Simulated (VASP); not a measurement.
Calculation: AM05 GGA, VASP's PBE PAW potentials (set 64) (plane waves; VASP).

The input files of a VASP run:

POSCAR:
```
Sn
1
    0.0000000000     3.2445000000     3.2445000000
    3.2445000000     0.0000000000     3.2445000000
    3.2445000000     3.2445000000     0.0000000000
Sn
2
Direct
  0.0000000000   0.0000000000   0.0000000000
  0.2500000000   0.2500000000   0.2500000000
```

**INCAR**
```
ALGO = Normal
EDIFF = 1E-6
EDIFFG = -0.01
ENCUT = 520
GGA = AM
IBRION = 2
ISIF = 3
ISMEAR = 0
LASPH = .TRUE.
LCHARG = .FALSE.
LMAXMIX = 4
LREAL = .FALSE.
LWAVE = .FALSE.
NELM = 100
NSW = 60
PREC = Accurate
SIGMA = 0.05
SYSTEM = Sn
```

File KPOINTS:
```
Automatic mesh
0
Gamma
6 6 6
0 0 0
```

POTCAR, in this order: Sn_d (PBE.64 set). Program: vasp_std.

What VASP printed:

File OUTCAR:
```
 ion  position               nearest neighbor table
   1  0.000  0.000  0.000-   2 2.81   2 2.81   2 2.81   2 2.81
   2  0.250  0.250  0.250-   1 2.81   1 2.81   1 2.81   1 2.81
  LATTYP: Found a face centered cubic cell.
 ALAT       =     6.4890000000
 Subroutine PRICEL returns:
 Original cell was already a primitive cell.
 Subroutine GETGRP returns: Found 48 space group operations
The static configuration has the point symmetry T_d .
 The point group associated with its full space group is O_h .
The dynamic configuration has the point symmetry T_d .
 Subroutine INISYM returns: Found 48 space group operations
 Subroutine IBZKPT returns following result:
 Found     16 irreducible k-points:

 Following reciprocal coordinates:
            Coordinates               Weight
  0.000000  0.000000  0.000000      1.000000
  0.166667  0.000000  0.000000      8.000000
  0.333333  0.000000  0.000000      8.000000
  0.500000  0.000000  0.000000      4.000000
  0.166667  0.166667  0.000000      6.000000
  0.333333  0.166667  0.000000     24.000000
  0.500000  0.166667  0.000000     24.000000
 -0.333333  0.166667  0.000000     24.000000
 -0.166667  0.166667  0.000000     12.000000
  0.333333  0.333333  0.000000      6.000000
  0.500000  0.333333  0.000000     24.000000
 -0.333333  0.333333  0.000000     12.000000
  0.500000  0.500000  0.000000      3.000000
  0.500000  0.333333  0.166667     24.000000
 -0.333333  0.333333  0.166667     24.000000
 -0.333333  0.500000  0.166667     12.000000
   k-points           NKPTS =     16   k-points in BZ     NKDIM =     16   number of bands    NBANDS=     18
   number of dos      NEDOS =    301   number of ions     NIONS =      2
   total plane-waves  NPLWV =  46656
   dimension x,y,z NGX =    36 NGY =   36 NGZ =   36
   dimension x,y,z NGXF=    72 NGYF=   72 NGZF=   72
   ions per type =               2
   PREC   = accura    normal or accurate (medium, high low for compatibility)
   ISTART =      0    job   : 0-new  1-cont  2-samecut
   ICHARG =      2    charge: 1-file 2-atom 10-const
   ISPIN  =      1    spin polarized calculation?
   LNONCOLLINEAR =      F non collinear calculations
   LSORBIT =      F    spin-orbit coupling
   INIWAV =      1    electr: 0-lowe 1-rand  2-diag
   ENCUT  =  520.0 eV  38.22 Ry    6.18 a.u.   8.53  8.53  8.53*2*pi/ulx,y,z
   NELM   =    100;   NELMIN=  2; NELMDL= -5     # of ELM steps
   EDIFF  = 0.1E-05   stopping-criterion for ELM
   LREAL  =      F    real-space projection
   NLSPLINE    = F    spline interpolate recip. space projectors
   LMAXMIX     =    4 max onsite mixed and CHGCAR
   VOSKOWN=      0    Vosko Wilk Nusair interpolation
   EDIFFG = -.1E-01   stopping-criterion for IOM
   NSW    =     60    number of steps for IOM
   NBLOCK =      1;   KBLOCK =     60    inner block; outer block
   IBRION =      2    ionic relax: 0-MD 1-quasi-New 2-CG
   NFREE  =      1    steps in history (QN), initial steepest desc. (CG)
   ISIF   =      3    stress and relaxation
   ISYM   =      2    0-nonsym 1-usesym 2-fastsym
   TEIN   =    0.0    initial temperature
   TEBEG  =    0.0;   TEEND  =   0.0 temperature during run
   SMASS  =  -3.00    Nose mass-parameter (am)
   PSTRESS=    0.0 pullay stress
   NELECT =      28.0000    total number of electrons
   EFERMI =   0.00;   METHOD = LEGACY
   ISMEAR =     0;   SIGMA  =   0.05  broadening in eV -4-tet -1-fermi 0-gaus
   IALGO  =     38    algorithm
   LDIAG  =      T    sub-space diagonalisation (order eigenvalues)
   IMIX   =      4    mixing-type and parameters
     AMIX     =   0.40;   BMIX     =  1.00
     AMIX_MAG =   1.60;   BMIX_MAG =  1.00
     AMIN     =   0.10
   GGA     = AM    functional components
   VOSKOWN =     0    Vosko Wilk Nusair interpolation
...
```

**OSZICAR**
```
       N       E                     dE             d eps       ncg     rms          rms(c)
DAV:   1     0.200182595480E+03    0.20018E+03   -0.15023E+04   576   0.219E+03
DAV:   2     0.103421752900E+02   -0.18984E+03   -0.18782E+03   580   0.429E+02
DAV:   3    -0.741294295730E+01   -0.17755E+02   -0.17591E+02   668   0.142E+02
DAV:   4    -0.795043298548E+01   -0.53749E+00   -0.53570E+00   654   0.261E+01
DAV:   5    -0.797172871307E+01   -0.21296E-01   -0.21293E-01   766   0.487E+00    0.326E+00
DAV:   6    -0.791397944992E+01    0.57749E-01   -0.38286E-02   722   0.288E+00    0.188E+00
DAV:   7    -0.788769760884E+01    0.26282E-01   -0.60527E-02   600   0.288E+00    0.176E-01
DAV:   8    -0.789032547799E+01   -0.26279E-02   -0.78840E-03   614   0.113E+00    0.689E-02
DAV:   9    -0.789107176445E+01   -0.74629E-03   -0.11611E-03   622   0.192E-01    0.152E-02
DAV:  10    -0.789111363881E+01   -0.41874E-04   -0.73600E-05   740   0.656E-02    0.784E-03
DAV:  11    -0.789112278885E+01   -0.91500E-05   -0.23946E-05   460   0.231E-02    0.182E-03
DAV:  12    -0.789112289178E+01   -0.10293E-06   -0.61485E-07   474   0.658E-03
   1 F= -.78911229E+01 E0= -.78908561E+01  d E =-.789112E+01
       N       E                     dE             d eps       ncg     rms          rms(c)
DAV:   1    -0.845069411226E+01   -0.55957E+00   -0.12892E+01   634   0.659E+01    0.391E+00
DAV:   2    -0.801166429081E+01    0.43903E+00   -0.75277E-01   728   0.153E+01    0.178E+00
DAV:   3    -0.790501241624E+01    0.10665E+00   -0.34561E-01   746   0.974E+00    0.241E-01
DAV:   4    -0.790002918467E+01    0.49832E-02   -0.16638E-02   738   0.176E+00    0.777E-02
DAV:   5    -0.789955157768E+01    0.47761E-03   -0.79875E-04   746   0.422E-01    0.334E-02
DAV:   6    -0.789950636338E+01    0.45214E-04   -0.14657E-04   590   0.145E-01    0.811E-03
DAV:   7    -0.789950800908E+01   -0.16457E-05   -0.84177E-06   748   0.325E-02    0.389E-03
DAV:   8    -0.789951019225E+01   -0.21832E-05   -0.54352E-06   452   0.139E-02    0.182E-03
DAV:   9    -0.789951012171E+01    0.70535E-07   -0.23665E-07   342   0.828E-03
   2 F= -.78995101E+01 E0= -.78992489E+01  d E =-.838723E-02
       N       E                     dE             d eps       ncg     rms          rms(c)
DAV:   1    -0.793566352490E+01   -0.36153E-01   -0.77071E-01   636   0.151E+01    0.999E-01
DAV:   2    -0.790727321671E+01    0.28390E-01   -0.51546E-02   722   0.396E+00    0.445E-01
DAV:   3    -0.790082265923E+01    0.64506E-02   -0.19757E-02   744   0.234E+00    0.647E-02
DAV:   4    -0.790050613640E+01    0.31652E-03   -0.80973E-04   644   0.368E-01    0.163E-02
DAV:   5    -0.790048722015E+01    0.18916E-04   -0.37026E-05   764   0.680E-02    0.796E-03
DAV:   6    -0.790048580793E+01    0.14122E-05   -0.62688E-06   494   0.302E-02    0.313E-03
DAV:   7    -0.790048625034E+01   -0.44240E-06   -0.48724E-07   378   0.652E-03
   3 F= -.79004863E+01 E0= -.79002250E+01  d E =-.936336E-02
```

File OUTCAR:
```
------------------------ aborting loop because EDIFF is reached ----------------------------------------
  FORCE on cell =-STRESS in cart. coord.  units (eV):
  Direction    XX          YY          ZZ          XY          YZ          ZX
  --------------------------------------------------------------------------------------
  Total       -0.0011601     -0.0011601     -0.0011601     -0.0000000      0.0000000     -0.0000000
  in kB       -0.0263528     -0.0263528     -0.0263528     -0.0000000      0.0000000     -0.0000000
  external PRESSURE =      -0.0263528 kB  Pullay stress =       0.0000000 kB
  volume of cell :       70.53
      direct lattice vectors                 reciprocal lattice vectors
     0.000000000  3.279314877  3.279314877    -0.152470872  0.152470872  0.152470872
     3.279314877  0.000000000  3.279314877     0.152470872 -0.152470872  0.152470872
     3.279314877  3.279314877 -0.000000000     0.152470872  0.152470872 -0.152470872
 POSITION                                       TOTAL-FORCE (eV/Angst)
 -----------------------------------------------------------------------------------
      0.00000      0.00000      0.00000         0.000000      0.000000      0.000000
      1.63966      1.63966      1.63966        -0.000000     -0.000000     -0.000000
 -----------------------------------------------------------------------------------
    total drift:                                0.000000      0.000000      0.000000
  FREE ENERGIE OF THE ION-ELECTRON SYSTEM (eV)
  ---------------------------------------------------
  free  energy   TOTEN  =        -7.9004862503 eV

  energy  without entropy=       -7.8999638066  energy(sigma->0) =       -7.90022503

 reached required accuracy - stopping structural energy minimisation
```
(Selected blocks of OUTCAR.)

**CONTCAR**
```
Sn
   1.00000000000000
     0.0000000000000000    3.2793148770125486    3.2793148770125486
     3.2793148770125486    0.0000000000000000    3.2793148770125486
     3.2793148770125486    3.2793148770125486   -0.0000000000000000
  Sn
     2
Direct
     0.0000000000000000    0.0000000000000000    0.0000000000000000
     0.2500000000000000    0.2500000000000000    0.2500000000000000
```

Energy and stress use the plane-wave basis of the starting cell.

The compound is Sn in the diamond structure, grey tin, stable below 13 °C. This run relaxes it. Symmetry was kept, so distortions that lower it aren't found.
